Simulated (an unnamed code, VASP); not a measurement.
# Ga2Te2MoS3 (2H-MoTe2 under alpha-Ga2S3 ferroelectric layer, AA'): VASP beside the unnamed code

Wanted: the spread between two codes on one cell, functional and k mesh. The cell is taken from a series of runs on this material, whose earlier steps may have relaxed, scaled, displaced or heated it; both programs get it as it stands.

Method: plane waves, with VASP 6.6.1 beside it; PBE with D3(BJ), in the unnamed code.

## 1. Set-up

The cell holds 8 atoms: 2 Te, 1 Mo, 3 S and 2 Ga. Cell: a = 3.561 Å, b = 3.561 Å, c = 31.403 Å, α = 90.0°, β = 90.0°, γ = 120.0°. Vacuum lies along c.

## 2. The unnamed code: single point, PBE with D3(BJ)

The unnamed code runs on its default PAW (the set named soft_2) files.

With cell and atoms fixed, the geometry can't cause a difference; cores, projectors, grids and the points listed under the comparison can.

Contents of input.yaml:

```yaml
crystal:
  lattice:
    - [3.5607960968, 0.0, 0.0]
    - [-1.7803980484, 3.0837398775, 0.0]
    - [0.0, 0.0, 31.4027144273]
  atoms:
    - { symbol: Te, position: [0.3333333333, 0.6666666667, 0.2865994282] }
    - { symbol: Mo, position: [0.0, 0.0, 0.3437689984] }
    - { symbol: Te, position: [0.3333333333, 0.6666666667, 0.4009233187] }
    - { symbol: S, position: [0.3333333333, 0.6666666667, 0.5227578622] }
    - { symbol: Ga, position: [0.0, 0.0, 0.5571997934] }
    - { symbol: S, position: [0.0, 0.0, 0.6272561794] }
    - { symbol: Ga, position: [0.6666666667, 0.3333333333, 0.6763721818] }
    - { symbol: S, position: [0.3333333333, 0.6666666667, 0.7134005718] }
kpoints:
  mp_grid: { grid: [18, 18, 1] }
  band_path:
    path: [[0, 0, 0], [0.5, 0, 0], [0.33333333, 0.33333333, 0], [0, 0, 0]]
    npoints: 16
hamiltonian:
  xc: pbe
  dispersion: d3bj
scf:
  occupations: { method: fermi_dirac, width: 0.02585 }
  convergence: { dr2_threshold: 1.0e-10 }
efield:
  axis: 3
  dipole_correction: true
  ramp_position: 0.97
  ramp_width: 0.06
  amplitude: 0
output:
  dos: { projected: true, e_range: [-6, 5] }
  write_potential: true
  write_density: true
  volumetric_format: npy
  elf: true
```

Run with:

```
dft run input.yaml --threads 4 --pin off --max-ram 8192MiB --backend cpu --events-out ev --progress --plain --runs-dir out
```

Numbers of over 12 decimals in the logs are rounded to 6 here.

The log of the run:

```text
Engine: dft, x86_64-unknown-linux-gnu
Pseudopotentials: kind: paw
Pseudopotential: Te, paw, valence charge 16, recommended cutoff 420 eV (normal), Te.paw
Pseudopotential: Mo, paw, valence charge 14, recommended cutoff 420 eV (normal), Mo.paw
Pseudopotential: S, paw, valence charge 6, recommended cutoff 420 eV (normal), S.paw
Pseudopotential: Ga, paw, valence charge 13, recommended cutoff 420 eV (normal), Ga.paw
Functional definition: PBE
  parameter kappa = 0.804
  parameter beta = 0.066725
  exchange = pbe_x(kappa = kappa, mu = beta*pi^2/3)
  correlation = pbe_c(beta = beta)
Crystal: 8 atoms, lattice volume = 344.820 Å³
Basis set: ecut = 420 eV, 6639 PW (Γ)
Bands: 54, of which v1, the nominal top of the filled ones, is band 45 counted from 1 (44 counted from 0)
Symmetry: 6 space group operations
Space group: P3m1 (ITA 156), of the structure as read, at distance tolerance 7.0e-5 Å
k-points: 37 of 324 (time reversal used)
Non-local potential: Te, projectors of the file, l = 0: 2, l = 1: 2, l = 2: 2, l = 3: 2
Non-local potential: Mo, projectors of the file, l = 0: 3, l = 1: 2, l = 2: 2, l = 3: 1
Non-local potential: S, projectors of the file, l = 0: 2, l = 1: 2, l = 2: 2
Non-local potential: Ga, projectors of the file, l = 0: 2, l = 1: 2, l = 2: 3, l = 3: 1
PAW form: soft (Blöchl's): semilocal exchange-correlation on the pseudo side does not see the compensation charge
PAW one-centre angular grid: Te, 590 points (default); XC on 64 Gauss nodes
PAW one-centre angular grid: Mo, 590 points (default); XC on 64 Gauss nodes
PAW one-centre angular grid: S, 110 points (default); XC on 64 Gauss nodes
PAW one-centre angular grid: Ga, 590 points (default); XC on 64 Gauss nodes
Initial density: superposition of atomic densities (neutral atoms: chi_scale 0, normalization atom), corrected by the library's trained network
Initial wavefunctions: pseudopotential atomic-orbital guess
Functional: x = pbe(κ = 0.804, μ = 0.219515), c = pbe(β = 0.066725)
SCF iter   1: F=—  HF=-29194.493272 eV  |F-HF|=—  |Δ(HF+E_count)|=         —  Δρ=2.39e-3  dr2=2.58e-2  ethr=1.77e-3  p=-0.098 e·Å  D=-5.13e-2 V/Å  ΔV_dip=1.61 eV  dr2_dipole=1.89e-3  V_vac-E_F(+/−)=5.99/4.39 eV  ⟨swp⟩=10.9  Hψ=9246  notcnv=0  defer=10
efield: sawtooth ramp at fractional position 0.9700 (set: `efield.ramp_position`, or a place that a band, a saddle search or an elastic batch's reference lends), width 0.0600; the density the first Hamiltonian is built on has a dipole p = -0.098 e·Å; the dipole correction subtracts the counter field D = -5.13e-2 V/Å, which shifts the + side's vacuum level by +1.61 eV against the − side's; the planar-averaged density in the ramp window peaks in size at 1.8e-5 e/Å³
preconditioner: auto → Resta (q_TF=auto, 2.181 Å⁻¹)  ε∞=2.9  [insulator: Δε(μ)=1.063 eV  Ē_g=11.377 eV  σ=0.026 eV  W_gap=1.00  n_scr=62 (ndim 8)  ℏωp=15.7 eV  f_vac=0.480  D(μ)=0.00/eV (n_scr^D=0)  ε∞_Penn≈2.9  vacuum switching on, ρ_ref=9.4e-3 e/Å³]
SCF iter   2: F=—  HF=-29194.496479 eV  |F-HF|=—  |Δ(HF+E_count)|=   3.21e-3  Δρ=1.43e-3  dr2=2.85e-2  ethr=2.87e-5  p=-0.084 e·Å  D=-4.41e-2 V/Å  ΔV_dip=1.39 eV  dr2_dipole=2.22e-3  V_vac-E_F(+/−)=5.88/4.50 eV  ⟨swp⟩=3.4  Hψ=4021  notcnv=0  defer=100
SCF iter   3: F=—  HF=-29194.495807 eV  |F-HF|=—  |Δ(HF+E_count)|=   6.73e-4  Δρ=9.29e-4  dr2=5.49e-3  ethr=2.87e-5  p=-0.094 e·Å  D=-4.95e-2 V/Å  ΔV_dip=1.55 eV  dr2_dipole=1.01e-3  V_vac-E_F(+/−)=5.93/4.38 eV  ⟨swp⟩=2.8  Hψ=2558  notcnv=0  defer=100
SCF iter   4: F=—  HF=-29194.496700 eV  |F-HF|=—  |Δ(HF+E_count)|=   8.93e-4  Δρ=3.78e-4  dr2=1.07e-3  ethr=6.10e-6  p=-0.087 e·Å  D=-4.58e-2 V/Å  ΔV_dip=1.44 eV  dr2_dipole=1.33e-5  V_vac-E_F(+/−)=5.81/4.38 eV  ⟨swp⟩=2.0  Hψ=2237  notcnv=0  defer=100
SCF iter   5: F=—  HF=-29194.496888 eV  |F-HF|=—  |Δ(HF+E_count)|=   1.88e-4  Δρ=1.11e-4  dr2=6.93e-5  ethr=1.19e-6  p=-0.089 e·Å  D=-4.65e-2 V/Å  ΔV_dip=1.46 eV  dr2_dipole=2.59e-5  V_vac-E_F(+/−)=5.83/4.37 eV  ⟨swp⟩=2.0  Hψ=2407  notcnv=0  defer=100
SCF iter   6: F=—  HF=-29194.496905 eV  |F-HF|=—  |Δ(HF+E_count)|=   1.73e-5  Δρ=5.00e-5  dr2=9.34e-6  ethr=7.70e-8  p=-0.088 e·Å  D=-4.60e-2 V/Å  ΔV_dip=1.44 eV  dr2_dipole=8.31e-8  V_vac-E_F(+/−)=5.82/4.37 eV  ⟨swp⟩=2.2  Hψ=3100  notcnv=0  defer=100
SCF iter   7: F=—  HF=-29194.496912 eV  |F-HF|=—  |Δ(HF+E_count)|=   6.65e-6  Δρ=2.97e-5  dr2=1.05e-5  ethr=1.04e-8  p=-0.088 e·Å  D=-4.59e-2 V/Å  ΔV_dip=1.44 eV  dr2_dipole=4.61e-10  V_vac-E_F(+/−)=5.82/4.37 eV  ⟨swp⟩=3.0  Hψ=4052  notcnv=0  defer=100
SCF iter   8: F=—  HF=-29194.496913 eV  |F-HF|=—  |Δ(HF+E_count)|=   1.04e-6  Δρ=1.61e-5  dr2=2.04e-6  ethr=1.04e-8  p=-0.088 e·Å  D=-4.59e-2 V/Å  ΔV_dip=1.44 eV  dr2_dipole=1.39e-7  V_vac-E_F(+/−)=5.82/4.37 eV  ⟨swp⟩=2.0  Hψ=2394  notcnv=0  defer=100
SCF iter   9: F=—  HF=-29194.497046 eV  |F-HF|=—  |Δ(HF+E_count)|=   1.32e-4  Δρ=5.68e-6  dr2=1.09e-7  ethr=2.26e-9  p=-0.088 e·Å  D=-4.59e-2 V/Å  ΔV_dip=1.44 eV  dr2_dipole=8.54e-9  V_vac-E_F(+/−)=5.81/4.37 eV  ⟨swp⟩=2.0  Hψ=2155  notcnv=0  defer=100
SCF iter  10: F=—  HF=-29194.497046 eV  |F-HF|=—  |Δ(HF+E_count)|=   6.38e-8  Δρ=2.08e-6  dr2=1.64e-8  ethr=1.21e-10  p=-0.087 e·Å  D=-4.59e-2 V/Å  ΔV_dip=1.44 eV  dr2_dipole=2.99e-11  V_vac-E_F(+/−)=5.81/4.37 eV  ⟨swp⟩=2.2  Hψ=2969  notcnv=0  defer=100
SCF iter  11: F=—  HF=-29194.497046 eV  |F-HF|=—  |Δ(HF+E_count)|=   1.62e-8  Δρ=6.23e-7  dr2=2.33e-9  ethr=1.82e-11  p=-0.087 e·Å  D=-4.59e-2 V/Å  ΔV_dip=1.44 eV  dr2_dipole=1.08e-10  V_vac-E_F(+/−)=5.81/4.37 eV  ⟨swp⟩=2.0  Hψ=3044  notcnv=0  defer=100
SCF iter  12: F=—  HF=-29194.497046 eV  |F-HF|=—  |Δ(HF+E_count)|=  3.71e-10  Δρ=2.42e-7  dr2=1.39e-9  ethr=2.59e-12  p=-0.087 e·Å  D=-4.59e-2 V/Å  ΔV_dip=1.44 eV  dr2_dipole=1.79e-10  V_vac-E_F(+/−)=5.81/4.37 eV  ⟨swp⟩=2.1  Hψ=3050  notcnv=0  defer=100
SCF iter  13: F=-29194.497046 eV  HF=-29194.497046 eV  |F-HF|=1.09e-11  |Δ(HF+E_count)|=  1.24e-10  Δρ=1.10e-7  dr2=4.51e-11  ethr=1.00e-12  p=-0.087 e·Å  D=-4.59e-2 V/Å  ΔV_dip=1.44 eV  dr2_dipole=3.81e-12  V_vac-E_F(+/−)=5.81/4.37 eV  ⟨swp⟩=11.9  Hψ=6759  notcnv=0
SCF 1 converged in 13 iterations: F = -29194.497046 eV  dr2 = 4.51e-11
  greatest PAW one-centre occupation: 0.998 electrons in one spin orbital (limit 2), on the Mo atom at site 1 (counted from 0), in its partial waves of l = 0
NSCF: frozen V_eff on 49 k-points
efield: sawtooth ramp at fractional position 0.9700 (kept from the solve that this one continues, or follows in the run), width 0.0600; the density the first Hamiltonian is built on has a dipole p = -0.087 e·Å; the dipole correction subtracts the counter field D = -4.59e-2 V/Å, which shifts the + side's vacuum level by +1.44 eV against the − side's; the planar-averaged density in the ramp window peaks in size at 2.8e-6 e/Å³
WARN: The output density's exchange-correlation potential varies sharply where the density is thin. Do not read a vacuum level from v_tot or v_xc, or from such a field of the output density. On a cell that repeats whose density bears no net charge and no dipole along the vacuum's axis use v_es (v_loc + v_h of the components); under efield.dipole_correction with no amplitude use v_es + v_field, which holds any externa [...]
SCF converged after 13 iterations
Free energy (F): -29194.497046 eV
Harris-Foulkes:  -29194.497046 eV  (|F-HF|=1.09e-11)
Internal energy: -29194.497046 eV  (E = F + TS)
E sigma→0 (E₀):  -29194.497046 eV
Fermi energy:    2.421059 eV
Dipole field:    D = -0.045904 V/Å  (p = -0.087474 e·Å, saw-weighted, corrected)
Work function:   Φ+ = 5.8141 eV   Φ− = 4.3726 eV
Levels:          The Fermi level and band energies are counted from a zero that moves with the ramp; work functions are not
--- Per-component energies (eV) ---
  E_band       = -1404.756587
  E_kinetic    = 1355.820916
  E_local      = -91470.221179  (includes V_loc(G=0)·N_el)
  E_nonlocal   = 464.818779
  E_hartree    = 45408.227636
  E_xc         = -860.500219
  E_vxc        = -814.485371  (∫ρ·V_xc dr)
  E_paw        = -18312.504685  (= ΣΔE_a)
  E_vpaw       = -1754.308235  (= ΣTr[D̂ρ^β])
  E_aug_tail   = -0.000540  (compensation charges beyond the density's cutoff)
  E_efield     = 0.002008  (sawtooth field / dipole correction)
  E_vefield    = -2.835679  (∫n·V_field dr)
  E_ewald      = 34222.485866
  E_disp       = -2.625627  (pairwise vdW)
  E_smearing   = -0.000000  (= −TS)
  E_closure    = -0.000000  (closes the sum)
  Σ components = -29194.497046   (vs F -29194.497046, Δ=0.00e0)
--- Band table (eV; the first three rows and the last of 37) ---
  k-point 0: bands = [... 41 lower, 1.2170, 1.3479, 1.3479, 1.5260, 3.4380, 4.7775, 4.9313, 4.9313, ... 5 higher]
  k-point 1: bands = [... 41 lower, 1.0755, 1.2746, 1.4439, 1.5234, 3.6211, 4.7426, 4.9395, 4.9545, ... 5 higher]
  k-point 2: bands = [... 41 lower, 0.9595, 1.1760, 1.4971, 1.5113, 3.9817, 4.3564, 4.4224, 4.8748, ... 5 higher]
  k-point 36: bands = [... 41 lower, -0.5245, 0.2361, 0.9878, 1.8908, 2.9464, 3.7467, 3.9601, 4.4055, ... 5 higher]
```

It took 40 s on 4 threads of Intel Xeon at 2.70GHz, shared host; peak memory 1.3 GiB.

## 3. VASP: single point, PBE with D3(BJ)

The same cell, functional, mesh and smearing now go to VASP, with its own data sets.

Lines of VASP's logs that name or quote its potential files are left out.

Contents of INCAR:

```
SYSTEM = Ga2Te2MoS3
PREC = Accurate
ENCUT = 400
EDIFF = 1E-06
NELM = 120
ISMEAR = -1
SIGMA = 0.02585
LREAL = .FALSE.
ALGO = Normal
GGA = PE
IVDW = 12
NBANDS = 43
LASPH = .TRUE.
LORBIT = 11
LWAVE = .FALSE.
LCHARG = .FALSE.
ISIF = 2
LDIPOL = .TRUE.
IDIPOL = 3
DIPOL = 0.5 0.5 0.522
LVHAR = .TRUE.
GGA_COMPAT = .FALSE.
EFERMI = MIDGAP
NELMDL = -8
KPAR = 2
```

Contents of POSCAR:

```
Ga2Te2MoS3
1.0
    3.5607960968      0.0000000000      0.0000000000
   -1.7803980484      3.0837398775      0.0000000000
    0.0000000000      0.0000000000     31.4027144273
Te Mo S Ga
2 1 3 2
Direct
    0.3333333333      0.6666666667      0.2865994282
    0.3333333333      0.6666666667      0.4009233187
    0.0000000000      0.0000000000      0.3437689984
    0.3333333333      0.6666666667      0.5227578622
    0.0000000000      0.0000000000      0.6272561794
    0.3333333333      0.6666666667      0.7134005718
    0.0000000000      0.0000000000      0.5571997934
    0.6666666667      0.3333333333      0.6763721818
```

Contents of KPOINTS:

```
Automatic mesh
0
Gamma
18 18 1
0 0 0
```

Potentials, in the order of the species: Te, Mo_sv, S and Ga_d (PBE family, release 64).

Run with:

```
mpirun -np 2 vasp_std
```

The log of the run:

```text
[banner, memory and clock lines left out]
running    2 mpi-ranks, on    1 nodes
 distrk:  each k-point on    1 cores,    2 groups
 distr:  one band on    1 cores,    1 groups

 POSCAR found type information on POSCAR TeMoS Ga
 POSCAR found :  4 types and       8 ions
 LDA part: xc-table for (Slater+PW92), standard interpolation
 POSCAR, INCAR and KPOINTS ok, starting setup
 FFT: planning ... GRIDC
 FFT: planning ... GRID_SOFT
 FFT: planning ... GRID
 WAVECAR not read
 entering main loop
       N       E                     dE             d eps       ncg     rms          rms(c)
DAV:   1     0.592039832626E+03    0.59204E+03   -0.28521E+04  3782   0.135E+03
DAV:   2     0.360873728764E+02   -0.55595E+03   -0.54065E+03  3861   0.354E+02
DAV:   3    -0.360223330602E+02   -0.72110E+02   -0.70811E+02  3925   0.130E+02
DAV:   4    -0.405615542684E+02   -0.45392E+01   -0.45015E+01  4635   0.336E+01
DAV:   5    -0.406781080233E+02   -0.11655E+00   -0.11618E+00  4374   0.498E+00
DAV:   6    -0.406826616996E+02   -0.45537E-02   -0.45502E-02  4804   0.965E-01
DAV:   7    -0.406827807037E+02   -0.11900E-03   -0.11897E-03  4441   0.147E-01
DAV:   8    -0.406827838119E+02   -0.31082E-05   -0.31079E-05  4684   0.240E-02    0.183E+01
DAV:   9    -0.393998311368E+02    0.12830E+01   -0.58093E+00  4057   0.265E+01    0.100E+01
DAV:  10    -0.395088841935E+02   -0.10905E+00   -0.56934E+00  3455   0.107E+01    0.639E+00
DAV:  11    -0.390802233891E+02    0.42866E+00   -0.17451E+00  3414   0.599E+00    0.285E+00
DAV:  12    -0.390905406202E+02   -0.10317E-01   -0.17624E-01  3942   0.202E+00    0.131E+00
DAV:  13    -0.390764936691E+02    0.14047E-01   -0.80151E-02  3529   0.136E+00    0.587E-01
DAV:  14    -0.390767977432E+02   -0.30407E-03   -0.10679E-02  3886   0.592E-01    0.351E-01
[...]
DAV:  20    -0.390766643608E+02   -0.55939E-04   -0.23392E-05  3654   0.165E-02    0.184E-02
DAV:  21    -0.390766846566E+02   -0.20296E-04   -0.15192E-06  2571   0.572E-03    0.170E-02
DAV:  22    -0.390767802769E+02   -0.95620E-04   -0.48218E-06  2843   0.104E-02    0.626E-03
DAV:  23    -0.390768644634E+02   -0.84186E-04   -0.74918E-06  2722   0.818E-03    0.730E-03
DAV:  24    -0.390768823912E+02   -0.17928E-04   -0.95551E-07  2557   0.522E-03    0.639E-03
DAV:  25    -0.390769012028E+02   -0.18812E-04   -0.11541E-06  2471   0.499E-03    0.508E-03
DAV:  26    -0.390769028697E+02   -0.16669E-05   -0.16154E-07  2225   0.273E-03    0.371E-03
DAV:  27    -0.390769036241E+02   -0.75438E-06   -0.57485E-08  1835   0.131E-03
   1 F= -.41702155E+02 E0= -.41702155E+02  d E =-.267856E-10
```

(Part 1 of 2 ends here.)

[Lines on the potential files, build, host, timing and source positions are cut from VASP's logs without a mark.]

[Logs are printed without paths, hosts, clocks, repeated set-up lines and the standing remarks that a program may print on its own settings, such as how far it seeks lower states.]

[Hosts, paths, dates, database ids (printed as entryN), source tags and the programs' standing remarks are cut or masked in the printed files.]

[VASP runs that did not converge can be left out without a line of their own.]
